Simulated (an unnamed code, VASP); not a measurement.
# GaN (GaN (110), 12 units) in two plane-wave programs, part 2 of 2

Aim: how closely do two programs agree when they are given the same cell, functional and k mesh? The cell is taken from a series of runs on this material, whose earlier steps may have relaxed, scaled, displaced or heated it; both programs get it as it stands.

VASP 6.6.1 and the unnamed code.

So far: Starting point; VASP: single point, PBE.

### Step 3. The unnamed code: single point, PBE

Level of this step: the unnamed code beside VASP: Kohn-Sham DFT, plane waves, PBE (unnamed code).

The unnamed code runs on its PAW soft_1 files.

The same cell, functional and mesh now go to the unnamed code, which takes its cutoff from its data sets.

input.yaml reads:

```yaml
crystal:
  lattice:
    - [3.18198052, 0.0, 0.0]
    - [0.0, 4.5, 0.0]
    - [0.0, 0.0, 35.5008928344]
  atoms:
    - { symbol: Ga, position: [0.5, 0.5434285699, 0.2549641564] }
    - { symbol: "N", position: [0.0, 0.7485696114, 0.2480425378] }
    - { symbol: Ga, position: [0.0, -0.0035785784, 0.2935303023] }
    - { symbol: "N", position: [0.5, 0.2445036595, 0.2946349866] }
    - { symbol: Ga, position: [0.5, 0.4955364647, 0.3408742389] }
    - { symbol: "N", position: [0.0, 0.7482023181, 0.3403268723] }
    - { symbol: Ga, position: [0.0, -0.006167876, 0.3859228347] }
    - { symbol: "N", position: [0.5, 0.2465600299, 0.3861157859] }
    - { symbol: Ga, position: [0.5, 0.4945842933, 0.4316826882] }
    - { symbol: "N", position: [0.0, 0.7470001164, 0.4316360794] }
    - { symbol: Ga, position: [0.0, -0.0055547005, 0.4771979499] }
    - { symbol: "N", position: [0.5, 0.2469161035, 0.477219949] }
    - { symbol: Ga, position: [0.5, 0.4944452992, 0.5228020501] }
    - { symbol: "N", position: [0.0, 0.7469161032, 0.522780051] }
    - { symbol: Ga, position: [0.0, -0.0054157075, 0.5683173118] }
    - { symbol: "N", position: [0.5, 0.2470001154, 0.5683639206] }
    - { symbol: Ga, position: [0.5, 0.4938321222, 0.6140771653] }
    - { symbol: "N", position: [0.0, 0.7465600282, 0.6138842142] }
    - { symbol: Ga, position: [0.0, -0.0044635377, 0.6591257611] }
    - { symbol: "N", position: [0.5, 0.2482023158, 0.6596731278] }
    - { symbol: Ga, position: [0.5, 0.4964214192, 0.7064696977] }
    - { symbol: "N", position: [0.0, 0.7445036563, 0.7053650135] }
    - { symbol: Ga, position: [0.0, 0.0434285672, 0.7450358436] }
    - { symbol: "N", position: [0.5, 0.2485696067, 0.7519574619] }
kpoints:
  mp_grid: { grid: [8, 6, 1] }
hamiltonian:
  xc: pbe
  pseudopotentials: { kind: paw, paw: { folder: soft_1 } }
scf:
  occupations: { method: fixed }
  convergence: { dr2_threshold: 1.0e-09 }
efield:
  axis: 3
  dipole_correction: true
  ramp_position: 0.97
  ramp_width: 0.06
output:
  eigenvalues: true
  dos: { projected: true, e_range: [-7, 7] }
  write_potential: true
  write_density: true
  volumetric_format: npy
checkpoint:
  write: end12.run
  compress: false
  write_wavefunctions: false
```

Run with:

```console
$ dft run input.yaml --threads 4 --pin off --max-ram 8192MiB --backend cpu --events-out ev --progress --plain --runs-dir out
```

Numbers of over 12 decimals in the logs are rounded to 6 here.

What it wrote:

```text
Engine: dft, aarch64-unknown-linux-gnu
Pseudopotentials: kind: paw
Pseudopotential: Ga, paw, valence charge 13, recommended cutoff 420 eV (normal), soft_1/Ga.paw
Pseudopotential: N, paw, valence charge 5, recommended cutoff 420 eV (normal), soft_1/N.paw
Functional definition: PBE
  parameter kappa = 0.804
  parameter beta = 0.066725
  exchange = pbe_x(kappa = kappa, mu = beta*pi^2/3)
  correlation = pbe_c(beta = beta)
Crystal: 24 atoms, lattice volume = 508.334 Å³
Basis set: ecut = 420 eV, 9939 PW (Γ)
Bands: 132, of which v1, the nominal top of the filled ones, is band 108 counted from 1 (107 counted from 0)
Symmetry: 2 space group operations
k-points: 20 of 48 (time reversal used)
Non-local potential: Ga, projectors of the file, l = 0: 2, l = 1: 2, l = 2: 3, l = 3: 1
Non-local potential: N, projectors of the file, l = 0: 2, l = 1: 2, l = 2: 1
PAW form: soft (Blöchl's): semilocal exchange-correlation on the pseudo side does not see the compensation charge
PAW one-centre angular grid: Ga, 590 points (default); XC on 64 Gauss nodes
PAW one-centre angular grid: N, 110 points (default); XC on 64 Gauss nodes
Initial density: superposition of atomic densities (neutral atoms: chi_scale 0, normalization atom)
Initial wavefunctions: pseudopotential atomic-orbital guess
Functional: x = pbe(κ = 0.804, μ = 0.219515), c = pbe(β = 0.066725)
SCF iter   1: F=—  HF=-50035.986243 eV  |F-HF|=—  |Δ(HF+E_count)|=         —  Δρ=1.21e-1  dr2=8.74e1  ethr=3.10e-3  p=0.000 e·Å  D=8.94e-14 V/Å  ΔV_dip=-0.00 eV  dr2_dipole=1.76e-7  V_vac-E_F(+/−)=10.50/10.50 eV  ⟨swp⟩=5.0  Hψ=9418  notcnv=0  defer=416
efield: sawtooth ramp at fractional position 0.9700 (set: `efield.ramp_position`, or a place that a band, a saddle search or an elastic batch's reference lends), width 0.0600; the density the first Hamiltonian is built on has a dipole p = 0.000 e·Å; the dipole correction subtracts the counter field D = 8.94e-14 V/Å, which shifts the + side's vacuum level by -0.00 eV against the − side's; the planar-averaged density in the ramp window peaks in size at 6.6e-7 e/Å³
preconditioner: auto → Resta (q_TF=auto, 2.366 Å⁻¹)  ε∞=3.4  [insulator: Δε(μ)=3.024 eV  Ē_g=15.627 eV  n_scr=98 (ndim 8)  ℏωp=24.2 eV  f_vac=0.424  ε∞_Penn≈3.4  vacuum switching on, ρ_ref=1.8e-2 e/Å³]
SCF iter   2: F=—  HF=-50012.245400 eV  |F-HF|=—  |Δ(HF+E_count)|=    2.37e1  Δρ=4.17e-2  dr2=3.91e0  ethr=3.10e-3  p=-0.000 e·Å  D=-5.47e-5 V/Å  ΔV_dip=0.00 eV  dr2_dipole=1.52e-7  V_vac-E_F(+/−)=6.89/6.89 eV  ⟨swp⟩=3.5  Hψ=5953  notcnv=0  defer=429  κ⁻¹=1.0e0(r=1)
SCF iter   3: F=—  HF=-50011.807244 eV  |F-HF|=—  |Δ(HF+E_count)|=   4.38e-1  Δρ=1.98e-2  dr2=1.18e0  ethr=1.81e-3  p=-0.000 e·Å  D=-6.21e-6 V/Å  ΔV_dip=0.00 eV  dr2_dipole=3.21e-9  V_vac-E_F(+/−)=6.48/6.48 eV  ⟨swp⟩=3.0  Hψ=5145  notcnv=0  defer=434  κ⁻¹=1.4e-2(r=2)
SCF iter   4: F=—  HF=-50011.751718 eV  |F-HF|=—  |Δ(HF+E_count)|=   5.55e-2  Δρ=7.36e-3  dr2=1.96e-1  ethr=5.45e-4  p=0.000 e·Å  D=7.85e-6 V/Å  ΔV_dip=-0.00 eV  dr2_dipole=3.40e-9  V_vac-E_F(+/−)=6.05/6.05 eV  ⟨swp⟩=2.2  Hψ=2955  notcnv=0  defer=440
density mixer auto → msr1: gapped (density of states about μ 0.07 of a free-electron gas's, 98 screened modes)
SCF iter   5: F=—  HF=-50011.751512 eV  |F-HF|=—  |Δ(HF+E_count)|=   2.05e-4  Δρ=1.64e-3  dr2=1.39e-2  ethr=9.08e-5  p=0.000 e·Å  D=2.92e-6 V/Å  ΔV_dip=-0.00 eV  dr2_dipole=1.41e-10  V_vac-E_F(+/−)=5.82/5.82 eV  ⟨swp⟩=2.6  Hψ=4084  notcnv=0  defer=440
SCF iter   6: F=—  HF=-50011.754840 eV  |F-HF|=—  |Δ(HF+E_count)|=   3.33e-3  Δρ=9.35e-4  dr2=3.38e-3  ethr=6.44e-6  p=0.000 e·Å  D=1.05e-6 V/Å  ΔV_dip=-0.00 eV  dr2_dipole=2.98e-11  V_vac-E_F(+/−)=5.81/5.81 eV  ⟨swp⟩=2.8  Hψ=4725  notcnv=0  defer=440
SCF iter   7: F=—  HF=-50011.757407 eV  |F-HF|=—  |Δ(HF+E_count)|=   2.57e-3  Δρ=2.55e-4  dr2=2.53e-4  ethr=1.57e-6  p=0.000 e·Å  D=2.17e-6 V/Å  ΔV_dip=-0.00 eV  dr2_dipole=1.19e-10  V_vac-E_F(+/−)=5.77/5.77 eV  ⟨swp⟩=2.0  Hψ=4489  notcnv=0  defer=440
SCF iter   8: F=—  HF=-50011.757670 eV  |F-HF|=—  |Δ(HF+E_count)|=   2.62e-4  Δρ=1.02e-4  dr2=5.57e-5  ethr=1.17e-7  p=-0.000 e·Å  D=-2.28e-7 V/Å  ΔV_dip=0.00 eV  dr2_dipole=2.04e-11  V_vac-E_F(+/−)=5.77/5.77 eV  ⟨swp⟩=2.0  Hψ=4467  notcnv=0  defer=440
SCF iter   9: F=—  HF=-50011.757663 eV  |F-HF|=—  |Δ(HF+E_count)|=   7.24e-6  Δρ=4.10e-5  dr2=9.05e-6  ethr=2.58e-8  p=-0.000 e·Å  D=-1.34e-6 V/Å  ΔV_dip=0.00 eV  dr2_dipole=2.15e-10  V_vac-E_F(+/−)=5.77/5.77 eV  ⟨swp⟩=2.0  Hψ=4440  notcnv=0  defer=432
SCF iter  10: F=—  HF=-50011.757781 eV  |F-HF|=—  |Δ(HF+E_count)|=   1.18e-4  Δρ=7.17e-6  dr2=2.25e-7  ethr=4.19e-9  p=0.000 e·Å  D=4.45e-7 V/Å  ΔV_dip=-0.00 eV  dr2_dipole=1.47e-11  V_vac-E_F(+/−)=5.76/5.76 eV  ⟨swp⟩=2.3  Hψ=4564  notcnv=0  defer=421
[...]
SCF 1 converged in 14 iterations: F = -50011.757781 eV  dr2 = 2.95e-10
  greatest PAW one-centre occupation: 0.996 electrons in one spin orbital (limit 2), on the Ga atom at site 0 (counted from 0), in its partial waves of l = 2
WARN: The output density's exchange-correlation potential varies sharply where the density is thin. Do not read a vacuum level from v_tot or v_xc, or from such a field of the output density. On a cell that repeats whose density bears no net charge and no dipole along the vacuum's axis use v_es (v_loc + v_h of the components); under efield.dipole_correction with no amplitude use v_es + v_field, which holds any externa [...]
SCF converged after 14 iterations
Free energy (F): -50011.757781 eV
Harris-Foulkes:  -50011.757781 eV  (|F-HF|=7.28e-12)
Internal energy: -50011.757781 eV  (E = F + TS)
E sigma→0 (E₀):  -50011.757781 eV
Fermi energy:    2.605112 eV
Dipole field:    D = -0.000001 V/Å  (p = -0.000003 e·Å, saw-weighted, corrected)
Work function:   Φ+ = 5.7648 eV   Φ− = 5.7648 eV
Levels:          The Fermi level and band energies are counted from a zero that moves with the ramp; work functions are not
--- Per-component energies (eV) ---
  E_band       = -1601.598096
  E_kinetic    = 2878.297805
  E_local      = -381145.258017  (includes V_loc(G=0)·N_el)
  E_nonlocal   = -660.349041
  E_hartree    = 192055.248657
  E_xc         = -1464.740325
  E_vxc        = -1566.581610  (∫ρ·V_xc dr)
  E_paw        = -25486.321920  (= ΣΔE_a)
  E_vpaw       = -5218.214035  (= ΣTr[D̂ρ^β])
  E_aug_tail   = 0.009108  (compensation charges beyond the density's cutoff)
  E_efield     = 0.000000  (sawtooth field / dipole correction)
  E_vefield    = 0.000000  (∫n·V_field dr)
  E_ewald      = 163811.355953
  E_smearing   = -0.000000  (= −TS)
  E_closure    = 0.000000  (closes the sum)
  Σ components = -50011.757781   (vs F -50011.757781, Δ=0.00e0)
--- Band table (eV; the first three rows and the last of 20) ---
  k-point 0: bands = [... 104 lower, 2.4661, 2.5100, 2.5650, 2.6051, 4.1081, 4.4956, 5.2703, 5.9224, ... 20 higher]
  k-point 1: bands = [... 104 lower, 2.2810, 2.3038, 2.4960, 2.5161, 4.8816, 4.9911, 5.5243, 6.0654, ... 20 higher]
  k-point 2: bands = [... 104 lower, 1.8228, 1.8354, 2.3975, 2.3987, 5.7639, 5.7676, 6.3923, 6.5802, ... 20 higher]
  k-point 19: bands = [... 104 lower, 1.4943, 1.4943, 2.2940, 2.2940, 5.8353, 5.8353, 7.3017, 7.3017, ... 20 higher]
```

Elapsed: 70 s, on 4 threads of Arm Neoverse V2, shared host; peak memory 2.4 GiB.

Reading the cycles: dr2 is the Hartree energy of the density residual (eV), the measure of convergence; HF is the Harris–Foulkes estimate of the energy, which meets the free energy F at convergence.

### Step 4. Comparison

Known differences besides the potentials themselves: fixed occupations in the unnamed code, narrow Gaussian smearing in VASP; the cutoff is 420 eV in the unnamed code and 520 eV in VASP. Total energies have different zeros and are not compared.

The two programs side by side:

```tsv
quantity	unnamed code	VASP	difference
gap on the k mesh (eV)	1.503	1.502	+0.001
```

A gap on the mesh is an upper bound, since the band edges may lie between its points. Where the cell holds vacuum, a pressure given here is an average over it and none of the material.

### Step 5. What came out

* difference in gap on the k mesh (single point, PBE): 8.9e-4 eV

In words: The difference in gap on the k mesh is 8.9e-4 eV (single point, PBE), within the 0.08 eV picked in this series as the mark of a large difference. Such differences can come from data sets, numerical settings and the points named under the comparisons, not from the functional's error against experiment.

[Lines on the potential files, build, host, timing and source positions are cut from VASP's logs without a mark.]

[Logs are printed without paths, hosts, clocks, repeated set-up lines and the standing remarks that a program may print on its own settings, such as how far it seeks lower states.]

[Hosts, paths, dates, database ids (printed as entryN), source tags and the programs' standing remarks are cut or masked in the printed files.]

[VASP runs that did not converge can be left out without a line of their own.]
